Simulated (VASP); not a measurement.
Level of theory: PBE GGA, VASP's PBE PAW potentials (set 64) (plane waves; VASP 6.6.1).

The input files of a VASP run:

### KPOINTS
```
Regular mesh
0
Gamma
  1 1 1
0 0 0
```

INCAR:
```
SYSTEM = Ga32As31Te
PREC = Normal; ENCUT = 400; LREAL = Auto
LASPH = .TRUE.; ISYM = 0; NELECT = 260.0
EDIFF = 1E-5; NELM = 100; NELMIN = 4
ALGO = Fast; LMAXMIX = 4
ISMEAR = 0; SIGMA = 0.05
GGA = PE
IBRION = 2; NSW = 60; ISIF = 2
EDIFFG = -0.03
LWAVE = .TRUE.; LCHARG = .FALSE.
```

POSCAR:
```
Ga32As31Te
1.0
 11.5222104216   0.0000000000   0.0000000000
  0.0000000000  11.5222104216   0.0000000000
  0.0000000000   0.0000000000  11.5222104216
Ga As Te
32 31 1
Direct
  0.5000000000   0.0000000000   0.0000000000
  0.7500000000   0.2500000000   0.0000000000
  0.7500000000   0.0000000000   0.2500000000
  0.0000000000   0.0000000000   0.0000000000
  0.2500000000   0.2500000000   0.0000000000
  0.5000000000   0.5000000000   0.0000000000
  0.7500000000   0.7500000000   0.0000000000
  0.2500000000   0.0000000000   0.2500000000
  0.4978500000   0.2461890000   0.2537800000
  0.7490360000   0.4989270000   0.2513410000
  0.5000000000   0.0000000000   0.5000000000
  0.7523860000   0.2483360000   0.5042320000
  0.7500000000   0.0000000000   0.7500000000
  0.0000000000   0.5000000000   0.0000000000
  0.2500000000   0.7500000000   0.0000000000
  0.0000000000   0.2500000000   0.2500000000
  0.2500000000   0.5000000000   0.2500000000
  0.5000000000   0.7500000000   0.2500000000
  0.0000000000   0.0000000000   0.5000000000
  0.2500000000   0.2500000000   0.5000000000
  0.4995300000   0.4975620000   0.5034130000
  0.7500000000   0.7500000000   0.5000000000
  0.2500000000   0.0000000000   0.7500000000
  0.5000000000   0.2500000000   0.7500000000
  0.7500000000   0.5000000000   0.7500000000
  0.0000000000   0.7500000000   0.2500000000
  0.0000000000   0.5000000000   0.5000000000
  0.2500000000   0.7500000000   0.5000000000
  0.0000000000   0.2500000000   0.7500000000
  0.2500000000   0.5000000000   0.7500000000
  0.5000000000   0.7500000000   0.7500000000
  0.0000000000   0.7500000000   0.7500000000
  0.6250000000   0.1250000000   0.1250000000
  0.8750000000   0.3750000000   0.1250000000
  0.8750000000   0.1250000000   0.3750000000
  0.1250000000   0.1250000000   0.1250000000
  0.3750000000   0.3750000000   0.1250000000
  0.6250000000   0.6250000000   0.1250000000
  0.8750000000   0.8750000000   0.1250000000
  0.3750000000   0.1250000000   0.3750000000
  0.8750000000   0.6250000000   0.3750000000
  0.6250000000   0.1250000000   0.6250000000
  0.8750000000   0.3750000000   0.6250000000
  0.8750000000   0.1250000000   0.8750000000
  0.1250000000   0.6250000000   0.1250000000
  0.3750000000   0.8750000000   0.1250000000
  0.1250000000   0.3750000000   0.3750000000
  0.3750000000   0.6250000000   0.3750000000
  0.6250000000   0.8750000000   0.3750000000
  0.1250000000   0.1250000000   0.6250000000
  0.3750000000   0.3750000000   0.6250000000
  0.6250000000   0.6250000000   0.6250000000
  0.8750000000   0.8750000000   0.6250000000
  0.3750000000   0.1250000000   0.8750000000
  0.6250000000   0.3750000000   0.8750000000
  0.8750000000   0.6250000000   0.8750000000
  0.1250000000   0.8750000000   0.3750000000
  0.1250000000   0.6250000000   0.6250000000
  0.3750000000   0.8750000000   0.6250000000
  0.1250000000   0.3750000000   0.8750000000
  0.3750000000   0.6250000000   0.8750000000
  0.6250000000   0.8750000000   0.8750000000
  0.1250000000   0.8750000000   0.8750000000
  0.6254130000   0.3791350000   0.3785160000
```

POTCAR, in this order: Ga As Te (PBE.64 set). Program: vasp_gam.

Output of the run:

**OUTCAR**
```
 ion  position               nearest neighbor table
   1  0.500  0.000  0.000-  33 2.49  46 2.49  54 2.49  62 2.49
   2  0.750  0.250  0.000-  33 2.49  34 2.49  44 2.49  55 2.49
   3  0.750  0.000  0.250-  33 2.49  35 2.49  39 2.49  49 2.49
   4  0.000  0.000  0.000-  36 2.49  39 2.49  44 2.49  63 2.49
   5  0.250  0.250  0.000-  36 2.49  37 2.49  54 2.49  60 2.49
   6  0.500  0.500  0.000-  37 2.49  38 2.49  55 2.49  61 2.49
   7  0.750  0.750  0.000-  38 2.49  39 2.49  56 2.49  62 2.49
   8  0.250  0.000  0.250-  36 2.49  40 2.49  46 2.49  57 2.49
   9  0.498  0.246  0.254-  40 2.43  33 2.51  37 2.53  64 2.56
  10  0.749  0.499  0.251-  64 2.47  41 2.50  34 2.50  38 2.50
  11  0.500  0.000  0.500-  40 2.49  42 2.49  49 2.49  59 2.49
  12  0.752  0.248  0.504-  43 2.46  42 2.47  35 2.50  64 2.55
  13  0.750  0.000  0.750-  42 2.49  44 2.49  53 2.49  62 2.49
  14  0.000  0.500  0.000-  34 2.49  45 2.49  56 2.49  60 2.49
  15  0.250  0.750  0.000-  45 2.49  46 2.49  61 2.49  63 2.49
  16  0.000  0.250  0.250-  34 2.49  35 2.49  36 2.49  47 2.49
  17  0.250  0.500  0.250-  37 2.49  45 2.49  47 2.49  48 2.49
  18  0.500  0.750  0.250-  38 2.49  46 2.49  48 2.49  49 2.49
  19  0.000  0.000  0.500-  35 2.49  50 2.49  53 2.49  57 2.49
  20  0.250  0.250  0.500-  40 2.49  47 2.49  50 2.49  51 2.49
  21  0.500  0.498  0.503-  51 2.45  64 2.46  52 2.49  48 2.53
  22  0.750  0.750  0.500-  41 2.49  49 2.49  52 2.49  53 2.49
  23  0.250  0.000  0.750-  50 2.49  54 2.49  59 2.49  63 2.49
  24  0.500  0.250  0.750-  42 2.49  51 2.49  54 2.49  55 2.49
  25  0.750  0.500  0.750-  43 2.49  52 2.49  55 2.49  56 2.49
  26  0.000  0.750  0.250-  39 2.49  41 2.49  45 2.49  57 2.49
  27  0.000  0.500  0.500-  41 2.49  43 2.49  47 2.49  58 2.49
  28  0.250  0.750  0.500-  48 2.49  57 2.49  58 2.49  59 2.49
  29  0.000  0.250  0.750-  43 2.49  44 2.49  50 2.49  60 2.49
  30  0.250  0.500  0.750-  51 2.49  58 2.49  60 2.49  61 2.49
  31  0.500  0.750  0.750-  52 2.49  59 2.49  61 2.49  62 2.49
  32  0.000  0.750  0.750-  53 2.49  56 2.49  58 2.49  63 2.49
  33  0.625  0.125  0.125-   1 2.49   2 2.49   3 2.49   9 2.51
  34  0.875  0.375  0.125-   2 2.49  14 2.49  16 2.49  10 2.50
  35  0.875  0.125  0.375-   3 2.49  16 2.49  19 2.49  12 2.50
  36  0.125  0.125  0.125-   4 2.49   5 2.49   8 2.49  16 2.49
  37  0.375  0.375  0.125-   5 2.49   6 2.49  17 2.49   9 2.53
  38  0.625  0.625  0.125-   6 2.49   7 2.49  18 2.49  10 2.50
  39  0.875  0.875  0.125-   3 2.49   4 2.49   7 2.49  26 2.49
  40  0.375  0.125  0.375-   9 2.43   8 2.49  11 2.49  20 2.49
  41  0.875  0.625  0.375-  22 2.49  26 2.49  27 2.49  10 2.50
  42  0.625  0.125  0.625-  12 2.47  11 2.49  13 2.49  24 2.49
  43  0.875  0.375  0.625-  12 2.46  25 2.49  27 2.49  29 2.49
  44  0.875  0.125  0.875-   2 2.49   4 2.49  13 2.49  29 2.49
  45  0.125  0.625  0.125-  14 2.49  15 2.49  17 2.49  26 2.49
  46  0.375  0.875  0.125-   1 2.49   8 2.49  15 2.49  18 2.49
  47  0.125  0.375  0.375-  16 2.49  17 2.49  20 2.49  27 2.49
  48  0.375  0.625  0.375-  17 2.49  18 2.49  28 2.49  21 2.53
  49  0.625  0.875  0.375-   3 2.49  11 2.49  18 2.49  22 2.49
  50  0.125  0.125  0.625-  19 2.49  20 2.49  23 2.49  29 2.49
  51  0.375  0.375  0.625-  21 2.45  20 2.49  24 2.49  30 2.49
  52  0.625  0.625  0.625-  21 2.49  22 2.49  25 2.49  31 2.49
  53  0.875  0.875  0.625-  13 2.49  19 2.49  22 2.49  32 2.49
  54  0.375  0.125  0.875-   1 2.49   5 2.49  23 2.49  24 2.49
  55  0.625  0.375  0.875-   2 2.49   6 2.49  24 2.49  25 2.49
  56  0.875  0.625  0.875-   7 2.49  14 2.49  25 2.49  32 2.49
  57  0.125  0.875  0.375-   8 2.49  19 2.49  26 2.49  28 2.49
  58  0.125  0.625  0.625-  27 2.49  28 2.49  30 2.49  32 2.49
  59  0.375  0.875  0.625-  11 2.49  23 2.49  28 2.49  31 2.49
  60  0.125  0.375  0.875-   5 2.49  14 2.49  29 2.49  30 2.49
  61  0.375  0.625  0.875-   6 2.49  15 2.49  30 2.49  31 2.49
  62  0.625  0.875  0.875-   1 2.49   7 2.49  13 2.49  31 2.49
  63  0.125  0.875  0.875-   4 2.49  15 2.49  23 2.49  32 2.49
  64  0.625  0.379  0.379-  21 2.46  10 2.47  12 2.55   9 2.56
 Subroutine IBZKPT returns following result:
 Found      1 irreducible k-points:

 Following reciprocal coordinates:
            Coordinates               Weight
  0.000000  0.000000  0.000000      1.000000
   k-points           NKPTS =      1   k-points in BZ     NKDIM =      1   number of bands    NBANDS=    164
   number of dos      NEDOS =    301   number of ions     NIONS =     64
   total plane-waves  NPLWV = 175616
   dimension x,y,z NGX =    56 NGY =   56 NGZ =   56
...
```

OSZICAR:
```
...
DAV:   3    -0.248406429302E+03   -0.19050E+03   -0.18601E+03   400   0.719E+01
DAV:   4    -0.254711823633E+03   -0.63054E+01   -0.62311E+01   376   0.134E+01
DAV:   5    -0.254854927861E+03   -0.14310E+00   -0.14226E+00   400   0.205E+00    0.221E+01
RMM:   6    -0.248559409440E+03    0.62955E+01   -0.89975E+00   328   0.403E+00    0.132E+01
RMM:   7    -0.247781456878E+03    0.77795E+00   -0.13482E+01   332   0.478E+00    0.338E+00
RMM:   8    -0.247682399454E+03    0.99057E-01   -0.27266E+00   328   0.270E+00    0.135E+00
RMM:   9    -0.247580839091E+03    0.10156E+00   -0.28722E-01   331   0.905E-01    0.350E-01
RMM:  10    -0.247591110229E+03   -0.10271E-01   -0.87585E-02   336   0.399E-01    0.491E-01
RMM:  11    -0.247591236804E+03   -0.12657E-03   -0.40882E-02   328   0.306E-01    0.195E-01
RMM:  12    -0.247590344942E+03    0.89186E-03   -0.28782E-03   336   0.105E-01    0.147E-01
RMM:  13    -0.247589449690E+03    0.89525E-03   -0.33181E-03   328   0.802E-02    0.135E-02
RMM:  14    -0.247589508582E+03   -0.58893E-04   -0.61323E-04   360   0.378E-02    0.198E-02
RMM:  15    -0.247589498902E+03    0.96810E-05   -0.45034E-05   262   0.132E-02
   1 F= -.24758950E+03 E0= -.24754930E+03  d E =-.247589E+03
       N       E                     dE             d eps       ncg     rms          rms(c)
DAV:   1    -0.248180198474E+03   -0.59069E+00   -0.67493E+00   344   0.432E+00    0.189E+00
RMM:   2    -0.248208983793E+03   -0.28785E-01   -0.53918E-01   329   0.103E+00    0.914E-01
RMM:   3    -0.248215429006E+03   -0.64452E-02   -0.81156E-02   343   0.416E-01    0.793E-01
RMM:   4    -0.248215935113E+03   -0.50611E-03   -0.92853E-03   333   0.163E-01    0.952E-02
RMM:   5    -0.248216169415E+03   -0.23430E-03   -0.25866E-03   354   0.778E-02    0.385E-02
RMM:   6    -0.248216216612E+03   -0.47197E-04   -0.65744E-04   334   0.373E-02    0.463E-02
RMM:   7    -0.248216223177E+03   -0.65657E-05   -0.90514E-05   280   0.176E-02
   2 F= -.24821622E+03 E0= -.24817315E+03  d E =-.626724E+00
       N       E                     dE             d eps       ncg     rms          rms(c)
DAV:   1    -0.248304486531E+03   -0.88270E-01   -0.28158E+00   348   0.281E+00    0.115E+00
RMM:   2    -0.248314399875E+03   -0.99133E-02   -0.22020E-01   330   0.671E-01    0.575E-01
RMM:   3    -0.248316933153E+03   -0.25333E-02   -0.33614E-02   341   0.272E-01    0.457E-01
RMM:   4    -0.248317246297E+03   -0.31314E-03   -0.47241E-03   339   0.110E-01    0.733E-02
RMM:   5    -0.248317354512E+03   -0.10822E-03   -0.10476E-03   349   0.498E-02    0.257E-02
RMM:   6    -0.248317372864E+03   -0.18352E-04   -0.21457E-04   321   0.231E-02    0.131E-02
RMM:   7    -0.248317376189E+03   -0.33249E-05   -0.39546E-05   242   0.115E-02
   3 F= -.24831738E+03 E0= -.24827362E+03  d E =-.727877E+00
       N       E                     dE             d eps       ncg     rms          rms(c)
DAV:   1    -0.248389733440E+03   -0.72361E-01   -0.28811E+00   328   0.306E+00    0.756E-01
RMM:   2    -0.248405691914E+03   -0.15958E-01   -0.19659E-01   328   0.754E-01    0.274E-01
RMM:   3    -0.248408368701E+03   -0.26768E-02   -0.29233E-02   337   0.299E-01    0.181E-01
RMM:   4    -0.248408484539E+03   -0.11584E-03   -0.44017E-03   333   0.121E-01    0.575E-02
RMM:   5    -0.248408581591E+03   -0.97052E-04   -0.97557E-04   359   0.547E-02    0.349E-02
RMM:   6    -0.248408594714E+03   -0.13123E-04   -0.18270E-04   320   0.238E-02    0.814E-03
RMM:   7    -0.248408596318E+03   -0.16046E-05   -0.40514E-05   220   0.112E-02
   4 F= -.24840860E+03 E0= -.24836498E+03  d E =-.912201E-01
       N       E                     dE             d eps       ncg     rms          rms(c)
DAV:   1    -0.248414703285E+03   -0.61086E-02   -0.23298E+00   328   0.274E+00    0.668E-01
RMM:   2    -0.248427638177E+03   -0.12935E-01   -0.15892E-01   328   0.678E-01    0.243E-01
RMM:   3    -0.248429837705E+03   -0.21995E-02   -0.23756E-02   337   0.270E-01    0.164E-01
RMM:   4    -0.248429930820E+03   -0.93115E-04   -0.35551E-03   333   0.109E-01    0.518E-02
RMM:   5    -0.248430010822E+03   -0.80002E-04   -0.79349E-04   357   0.493E-02    0.301E-02
RMM:   6    -0.248430021453E+03   -0.10631E-04   -0.14979E-04   318   0.215E-02    0.691E-03
RMM:   7    -0.248430023142E+03   -0.16892E-05   -0.33078E-05   214   0.101E-02
   5 F= -.24843002E+03 E0= -.24838663E+03  d E =-.112647E+00
       N       E                     dE             d eps       ncg     rms          rms(c)
DAV:   1    -0.248446755036E+03   -0.16734E-01   -0.47104E-01   336   0.128E+00    0.323E-01
RMM:   2    -0.248448692418E+03   -0.19374E-02   -0.33445E-02   328   0.327E-01    0.130E-01
RMM:   3    -0.248449140364E+03   -0.44795E-03   -0.61124E-03   353   0.134E-01    0.846E-02
RMM:   4    -0.248449122455E+03    0.17909E-04   -0.61796E-04   329   0.489E-02    0.357E-02
RMM:   5    -0.248449140046E+03   -0.17592E-04   -0.19284E-04   334   0.255E-02    0.100E-02
RMM:   6    -0.248449137587E+03    0.24589E-05   -0.65506E-05   274   0.127E-02
   6 F= -.24844914E+03 E0= -.24840575E+03  d E =-.191144E-01
       N       E                     dE             d eps       ncg     rms          rms(c)
DAV:   1    -0.248451026249E+03   -0.18862E-02   -0.83487E-02   372   0.539E-01    0.135E-01
RMM:   2    -0.248451384971E+03   -0.35872E-03   -0.58983E-03   328   0.138E-01    0.535E-02
RMM:   3    -0.248451465321E+03   -0.80350E-04   -0.10670E-03   353   0.564E-02    0.352E-02
RMM:   4    -0.248451462419E+03    0.29018E-05   -0.11031E-04   329   0.207E-02    0.148E-02
RMM:   5    -0.248451465511E+03   -0.30923E-05   -0.33802E-05   226   0.108E-02
   7 F= -.24845147E+03 E0= -.24840810E+03  d E =-.214424E-01
       N       E                     dE             d eps       ncg     rms          rms(c)
DAV:   1    -0.248451487073E+03   -0.24654E-04   -0.23149E-03   384   0.906E-02    0.235E-02
RMM:   2    -0.248451500699E+03   -0.13626E-04   -0.19464E-04   327   0.250E-02    0.936E-03
RMM:   3    -0.248451503210E+03   -0.25113E-05   -0.30463E-05   217   0.102E-02    0.658E-03
RMM:   4    -0.248451503279E+03   -0.68652E-07   -0.44699E-06   174   0.393E-03
   8 F= -.24845150E+03 E0= -.24840813E+03  d E =-.214801E-01
       N       E                     dE             d eps       ncg     rms          rms(c)
DAV:   1    -0.248454699317E+03   -0.31961E-02   -0.13153E-01   328   0.667E-01    0.151E-01
RMM:   2    -0.248455403739E+03   -0.70442E-03   -0.89972E-03   328   0.170E-01    0.495E-02
RMM:   3    -0.248455531318E+03   -0.12758E-03   -0.13835E-03   344   0.683E-02    0.311E-02
RMM:   4    -0.248455528151E+03    0.31671E-05   -0.17638E-04   332   0.262E-02    0.118E-02
RMM:   5    -0.248455532132E+03   -0.39811E-05   -0.43235E-05   248   0.124E-02
   9 F= -.24845553E+03 E0= -.24841211E+03  d E =-.402885E-02
       N       E                     dE             d eps       ncg     rms          rms(c)
DAV:   1    -0.248455882871E+03   -0.35472E-03   -0.55988E-02   344   0.436E-01    0.999E-02
RMM:   2    -0.248456199417E+03   -0.31655E-03   -0.39663E-03   328   0.113E-01    0.327E-02
RMM:   3    -0.248456256021E+03   -0.56604E-04   -0.61047E-04   344   0.455E-02    0.208E-02
RMM:   4    -0.248456254855E+03    0.11659E-05   -0.79827E-05   296   0.176E-02
  10 F= -.24845625E+03 E0= -.24841281E+03  d E =-.475158E-02
       N       E                     dE             d eps       ncg     rms          rms(c)
DAV:   1    -0.248456842251E+03   -0.58623E-03   -0.37989E-02   328   0.363E-01    0.744E-02
RMM:   2    -0.248457038313E+03   -0.19606E-03   -0.26032E-03   328   0.908E-02    0.245E-02
RMM:   3    -0.248457080345E+03   -0.42032E-04   -0.44074E-04   350   0.372E-02    0.163E-02
RMM:   4    -0.248457081009E+03   -0.66436E-06   -0.51347E-05   250   0.140E-02
  11 F= -.24845708E+03 E0= -.24841362E+03  d E =-.826154E-03
```

**OUTCAR**
```
------------------------ aborting loop because EDIFF is reached ----------------------------------------
  FORCE on cell =-STRESS in cart. coord.  units (eV):
  Direction    XX          YY          ZZ          XY          YZ          ZX
  --------------------------------------------------------------------------------------
  Total       50.3485310     50.3350778     50.3571988      0.2538308     -0.0126783     -0.1856896
  in kB       52.7339108     52.7198202     52.7429892      0.2658567     -0.0132790     -0.1944870
  external PRESSURE =      52.7322401 kB  Pullay stress =       0.0000000 kB
  volume of cell :     1529.70
      direct lattice vectors                 reciprocal lattice vectors
    11.522210422  0.000000000  0.000000000     0.086788903  0.000000000  0.000000000
     0.000000000 11.522210422  0.000000000     0.000000000  0.086788903  0.000000000
     0.000000000  0.000000000 11.522210422     0.000000000  0.000000000  0.086788903
  FREE ENERGIE OF THE ION-ELECTRON SYSTEM (eV)
  ---------------------------------------------------
  free  energy   TOTEN  =      -248.4570810091 eV

  energy  without entropy=     -248.3701639843  energy(sigma->0) =     -248.41362250

 reached required accuracy - stopping structural energy minimisation
```
(Selected blocks of OUTCAR.)

**CONTCAR**
```
Ga32As31Te
   1.00000000000000
    11.5222104216000005    0.0000000000000000    0.0000000000000000
     0.0000000000000000   11.5222104216000005    0.0000000000000000
     0.0000000000000000    0.0000000000000000   11.5222104216000005
  Ga              As              Te
    32    31     1
Direct
     0.4992392035432727    0.9988068121885351    0.9991758919482019
     0.7498311886387771    0.2499374764215370    0.9987247242329775
     0.7499788239996820    0.9984691661211544    0.2499931477224100
     0.0000362609801816    0.9999577157594812    0.9999660905623031
     0.2490736445322380    0.2492795304687872    0.9992151718569542
     0.4998669815556242    0.4996539766153780    0.9987199513032667
     0.7507635317479696    0.7511733170060334    0.9989391869095756
     0.2486018672006689    0.9985438630242279    0.2491740572521934
     0.4886193498566758    0.2381026261298606    0.2398774157326425
     0.7614417037713606    0.5115308541565913    0.2385155901396827
     0.5000532217902991    0.9980417110907271    0.5003370781271459
     0.7621397355620881    0.2380405210837007    0.5124305117306359
     0.7508003494499135    0.9984784969241054    0.7515601967629925
     0.0011938193995054    0.5007521260779861    0.9990184194910874
     0.2499620359564555    0.7500013178084504    0.9999891428417954
     0.0015088567234942    0.2499675032024702    0.2501149645815964
     0.2486635722312217    0.4998382795218458    0.2499732067730128
     0.4999663156517863    0.7513431956878375    0.2502685312335993
     0.0012397012767105    0.9985657155270808    0.5008047539660843
     0.2479477098240393    0.2498172885756648    0.5001913404493006
     0.4878114656021448    0.5117045228035338    0.5127899606526276
     0.7499598217155655    0.7515201420150494    0.4999454787975033
     0.2499851748266891    0.9999218860351566    0.7500966199947620
     0.5000171415713208    0.2496995871654764    0.7520156127856700
     0.7500427595654818    0.5000465544206366    0.7519078823992307
     0.0012745133221970    0.7511573605129989    0.2492886339069859
     0.0016575929978387    0.5000380620250752    0.4999890518060876
     0.2487648949615677    0.7511989816622059    0.5006977553239240
     0.0014385880605530    0.2492358345369713    0.7517432773468919
     0.2483885818125104    0.5008063050562603    0.7517197816803159
     0.4992841884786202    0.7513487478239961    0.7517559918798392
     0.0000503581718014    0.7500662989772701    0.7500086548654570
     0.6260241349639378    0.1227218794230885    0.1229986120387772
     0.8772877334347994    0.3738398709714270    0.1227320318861462
     0.8775025960721052    0.1224545301029611    0.3738906610553203
     0.1249275975252665    0.1248054866693463    0.1248083804307422
     0.3731079592254808    0.3758274407319815    0.1233257130986397
     0.6237279608713278    0.6273397409270538    0.1226181422107712
     0.8752515423282788    0.8750838244268988    0.1248315528979055
     0.3721956622204052    0.1220524958694698    0.3767327368901678
     0.8773762892020117    0.6273806487689341    0.3761657606700723
     0.6238164331534208    0.1222857952308569    0.6277555295645176
     0.8778205818016984    0.3763864098949987    0.6278859657100189
     0.8751331041168589    0.1247860028619001    0.8751910752641305
     0.1251646872443859    0.6251995476107025    0.1248475491734854
     0.3747700423591250    0.8748119521105583    0.1248852468470583
     0.1250029935785611    0.3750332806583795    0.3749563141505627
     0.3726150885707835    0.6271985313668182    0.3740784185352036
     0.6250099694874931    0.8750225363831572    0.3749944019433344
     0.1248522769455326    0.1246823129996263    0.6254048821099644
     0.3719953412232238    0.3734362186770983    0.6281700168268437
     0.6262493111336738    0.6276193878867613    0.6277787027659903
     0.8751633715985827    0.8748812640707483    0.6252554646650956
     0.3747288642174753    0.1246621266927142    0.8751943601723893
     0.6249902467050771    0.3749722311757495    0.8751240652642072
     0.8752976127545907    0.6252997991453937    0.8750560343944890
     0.1249591927426144    0.8749254188488630    0.3749981849968204
     0.1249409533524714    0.6252707231113185    0.6252377037904331
     0.3747773371414112    0.8748932107491854    0.6254093681933700
     0.1250521658536982    0.3749683861816071    0.8754642687637975
     0.3747849628432152    0.6251124676211958    0.8752706795189749
     0.6250171245194871    0.8750644509113520    0.8753363044702904
     0.1250023811101537    0.8750085300444477    0.8750050395069605
     0.6250665269245984    0.3750767214493262    0.3759307571367626
```

The cell is charged, with a uniform compensating background, so its printed pressure depends on the zero chosen for the average potential and isn't a physical pressure. The supercell is sampled at Γ alone, which is coarse: total energies, pressure and levels can be off, energies of defects by several tenths of an eV.

The cell is a supercell with a defect, built from GaAs (zinc blende): Te_As, charge -3. Te on As is a donor, and the added electrons go into the conduction band, where they leave several states partly filled. This is no bound charge state of the defect. The run is not spin-polarised, so no state with unpaired spins was tried.
